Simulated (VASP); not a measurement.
# YbSe (P1) in VASP: single point with PBE

Aim: the single point of YbSe with PBE.

Everything below comes from runs of VASP 6.6.1. Logs are shortened: lines on timing, memory, paths and dates and some standing lists are left out, and cuts for length are marked.

**1. The cell of the first run**

The typed cell holds 2 atoms: a = 4.018 Å, b = 4.033 Å, c = 4.056 Å, α = 61.35°, β = 59.97°, γ = 62.04°.

**2. Single point, PBE**

Contents of INCAR:

```
SYSTEM = YbSe
PREC = Accurate
ENCUT = 600
EDIFF = 1E-6
ISMEAR = 0
SIGMA = 0.1145
LREAL = .False.
LASPH = .True.
NELM = 200
ALGO = Normal
ISIF = 2
LWAVE = .False.
LCHARG = .True.
GGA = PE
LELF = .True.
LVHAR = .True.
NBANDS = 22
GGA_COMPAT = .False.
LMAXMIX = 6
```

Contents of KPOINTS:

```
Automatic mesh
0
Gamma
  5 5 5
  0 0.5 0
```

Contents of POSCAR:

```
YbSe
1.0
   -0.0337980000      2.8892700000      2.7925440000
    2.8729120000     -0.0712130000      2.8299580000
    2.8410680000      2.8948410000     -0.0393690000
Yb Se
1 1
Direct
    0.9954980000      0.9881990000      0.9776390000
    0.5608440000      0.5264410000      0.4946650000
```

Potentials or basis: VASP PAW PBE potentials, release 64 (Yb, Se).

On the command line:

```bash
$ cat potpaw_PBE.64/Yb/POTCAR potpaw_PBE.64/Se/POTCAR > POTCAR
$ mpirun -np 1 vasp_std > vasp.out
```

OUTCAR:

```text
SYSTEM = YbSe
   PREC = Accurate
   ENCUT = 600
   EDIFF = 1E-6
   ISMEAR = 0
   LREAL = .False.
   LASPH = .True.
   NELM = 200
   ISIF = 2
   GGA = PE

 ion  position               nearest neighbor table
   1  0.995  0.988  0.978-   2 2.56   2 2.72   2 2.75   2 3.05   2 3.13   2 3.18
   2  0.561  0.526  0.495-   1 2.56   1 2.72   1 2.75   1 3.05   1 3.13   1 3.18

  LATTYP: Found a triclinic cell.
 ALAT       =     4.0562694331
 B/A-ratio  =     0.9948600164
 C/A-ratio  =     0.9943326568
 COS(alpha) =     0.0150310693
 COS(beta)  =     0.4794950742
 COS(gamma) =     0.5067769726

  Lattice vectors:

 A1 = (  -2.8410680000,  -2.8948410000,   0.0393690000)
 A2 = (  -2.8748660000,  -0.0055710000,   2.8319130000)
 A3 = (  -2.8729120000,   0.0712130000,  -2.8299580000)

Analysis of symmetry for initial positions (statically):
=====================================================================
 Subroutine PRICEL returns:
 Original cell was already a primitive cell.

 Routine SETGRP: Setting up the symmetry group for a
 triclinic supercell.

 Subroutine GETGRP returns: Found  1 space group operations
 (whereof  1 operations were pure point group operations)
 out of a pool of  2 trial point group operations.

The static configuration has the point symmetry C_1 .

Analysis of symmetry for dynamics (positions and initial velocities):
=====================================================================
 Subroutine PRICEL returns:
 Original cell was already a primitive cell.

 Routine SETGRP: Setting up the symmetry group for a
 triclinic supercell.

 Subroutine GETGRP returns: Found  1 space group operations
 (whereof  1 operations were pure point group operations)
 out of a pool of  2 trial point group operations.

The dynamic configuration has the point symmetry C_1 .

 Subroutine INISYM returns: Found  1 space group operations
 (whereof  1 operations are pure point group operations),
 and found     1 'primitive' translations

----------------------------------------------------------------------------------------

                                     Primitive cell

  volume of cell :      47.6231

  direct lattice vectors                    reciprocal lattice vectors
    -0.033798000  2.889270000  2.792544000    -0.171964227  0.171202663  0.178882494
     2.872912000 -0.071213000  2.829958000     0.172137329 -0.166567730  0.174420544
     2.841068000  2.894841000 -0.039369000     0.175867862  0.170471365 -0.174247502

  length of vectors
     4.018373481  4.033281162  4.056269433     0.301464747  0.296308277  0.300586399

[... 79 lines left out ...]
   NELM   =    200;   NELMIN=  2; NELMDL= -5     # of ELM steps
   EDIFF  = 0.1E-05   stopping-criterion for ELM
   LREAL  =      F    real-space projection
   EDIFFG = 0.1E-04   stopping-criterion for IOM
   NSW    =      0    number of steps for IOM
   IBRION =     -1    ionic relax: 0-MD 1-quasi-New 2-CG
   NFREE  =      0    steps in history (QN), initial steepest desc. (CG)
   ISIF   =      2    stress and relaxation
   ISYM   =      2    0-nonsym 1-usesym 2-fastsym
   POTIM  = 0.5000    time-step for ionic-motion
   TEBEG  =    0.0;   TEEND  =   0.0 temperature during run
   PSTRESS=    0.0 pullay stress
   NELECT =      30.0000    total number of electrons
   NUPDOWN=      -1.0000    fix difference up-down
   EMIN   =  10.00;   EMAX   =-10.00  energy-range for DOS
   EFERMI =   0.00;   METHOD = LEGACY
   ISMEAR =     0;   SIGMA  =   0.11  broadening in eV -4-tet -1-fermi 0-gaus
   EFERMI_NEDOS =   21; number of points for ismear=-14 and -15
   IALGO  =     38    algorithm
   IMIX   =      4    mixing-type and parameters
     AMIX     =   0.40;   BMIX     =  1.00
     AMIX_MAG =   1.60;   BMIX_MAG =  1.00
  volume/ion in A,a.u.               =      23.81       160.69
  Fermi-wavevector in a.u.,A,eV,Ry     =   1.403382  2.652008 26.796420  1.969481
  Thomas-Fermi vector in A             =   2.526050
   LORBIT       =      0    0 simple, 1 ext, 2 COOP (PROOUT), +10 PAW based schemes
   GGA     = PE    functional components
   LHFCALC =     F    Hartree Fock is set to
   AEXX    =    0.0000 exact exchange contribution
   IVDW    =     0    specifies the selected vdW correction
   LEPSILON=     F    determine dielectric tensor
   LRPA    =     F    only Hartree local field effects (RPA)
 non-spin polarized calculation
 Gauss-broadening in eV      SIGMA  =   0.11
  energy-cutoff  :      600.00
  volume of cell :       47.62
 maximum number of plane-waves:      1603
   NGX = 17   NGY = 17   NGZ = 17

 number of electron      30.0000000 magnetization

 Free energy of the ion-electron system (eV)
  ---------------------------------------------------
  ext. energy  EPLUGINS =         0.00000000
  ---------------------------------------------------
  free energy    TOTEN  =       -10.46886929 eV

  energy without entropy =      -10.46713261  energy(sigma->0) =      -10.46800095

 E-fermi :   4.4433     XC(G=0): -10.3887

 val. band max:        4.2847678850   @ k =  -0.0000   0.1000   0.0000
 cond. band min:       4.5295186581   @ k =   0.4000   0.5000   0.0000
 fundamental gap:      0.2447507731
 Fermi energy:         4.4433186060

 k-point     1 :      -0.0000    0.1000    0.0000
  band No.  band energies     occupation
      1     -47.2595      2.00000
      2     -19.7081      2.00000
      3     -19.6521      2.00000
      4     -19.6387      2.00000
      5     -10.0892      2.00000
      6       0.8782      2.00000
[... 589 lines left out ...]
     21      10.6665      0.00000
     22      11.9139      0.00000

 [... further k-points ...]

------------------------ aborting loop because EDIFF is reached ----------------------------------------

  FORCE on cell =-STRESS in cart. coord.  units (eV):
  Direction    XX          YY          ZZ          XY          YZ          ZX
  --------------------------------------------------------------------------------------
  -------------------------------------------------------------------------------------
  Total        1.3377423      1.3612161      4.1293501     -0.0645082     -0.4389111     -0.4513133
  in kB       45.0054494     45.7951727    138.9230627     -2.1702388    -14.7662147    -15.1834601
  external PRESSURE =      76.5745616 kB  Pullay stress =       0.0000000 kB

 VOLUME and BASIS-vectors are now :
 -----------------------------------------------------------------------------
  energy-cutoff  :      600.00
  volume of cell :       47.62
      direct lattice vectors                 reciprocal lattice vectors
    -0.033798000  2.889270000  2.792544000    -0.171964227  0.171202663  0.178882494
     2.872912000 -0.071213000  2.829958000     0.172137329 -0.166567730  0.174420544
     2.841068000  2.894841000 -0.039369000     0.175867862  0.170471365 -0.174247502

 POSITION                                       TOTAL-FORCE (eV/Angst)
 -----------------------------------------------------------------------------------
      5.58290      5.63600      5.53804         0.603836      0.757833      1.897342
      2.89884      3.01492      3.03651        -0.603836     -0.757833     -1.897342
 -----------------------------------------------------------------------------------
    total drift:                                0.001046      0.000795      0.001090

  FREE ENERGIE OF THE ION-ELECTRON SYSTEM (eV)
  ---------------------------------------------------
  free  energy   TOTEN  =       -10.4688692927 eV

  energy  without entropy=      -10.4671326098  energy(sigma->0) =      -10.46800095
```

stdout:

```text
POSCAR found type information on POSCAR YbSe
 POSCAR found :  2 types and       2 ions
 scaLAPACK will be used
 LDA part: xc-table for (Slater+PW92), standard interpolation
 POSCAR, INCAR and KPOINTS ok, starting setup
 FFT: planning ... GRIDC
 FFT: planning ... GRID_SOFT
 FFT: planning ... GRID
 WAVECAR not read
 entering main loop
```

It took 3.6 min on 1 thread of Intel Xeon 8481C, shared host; peak memory 0.25 GiB.

Results:

| Item | Value |
| --- | --- |
| Free energy | -10.4689 eV |
| Pressure | 7.7 GPa |
| Largest force | 2.130 eV/Å |
| Band gap on the k mesh | 0.24 eV (least direct gap 0.28 eV) |

Forces in eV/Å, atoms in the order of the input:
```
Yb   0.604  0.758  1.897
Se  -0.604 -0.758 -1.897
```

Caveat: the stress differs along the axes, from 5 to 14 GPa; spin-orbit coupling is left out, which moves the levels of the heavy elements; a shifted mesh leaves out Γ, where band edges can lie; forces of over 1 eV/Å act on the atoms, so gaps and moduli don't describe the material at rest.
